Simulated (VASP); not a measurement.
Data:

```
VO
1.0
    1.54520     0.89212     2.52325
   -1.54520     0.89212     2.52325
    0.00000    -1.78425     2.52325
V O
1 1
Direct
  0.00000   0.00000   0.00000
  0.50000   0.50000   0.50000
```

Method: r2SCAN meta-GGA with spin-orbit coupling, VASP's PBE PAW potentials (set 64) (plane waves; VASP). Settings: 520 eV cut-off, 13×13×13 Γ-centred mesh, Gaussian smearing of 0.050 eV, potentials V_sv O.

The run has a spin-polarised start.

Problem. What does the run give for the energy per atom (σ→0), band gap (over mesh and band path) with the smallest direct gap where there is one?

Solution. 
```json
{
  "band gap (over mesh and band path)": "none (metal, semimetal or under 0.01 eV)",
  "energy per atom (σ→0)": "-12.060 eV/atom"
}
```

Total energies compare only between runs with the same potentials, cut-off and functional.

The structure comes from a computed database's VO entry (R-3m); how it stands against other phases isn't given here. It was relaxed first. The relaxed cell has space group Fm-3m.
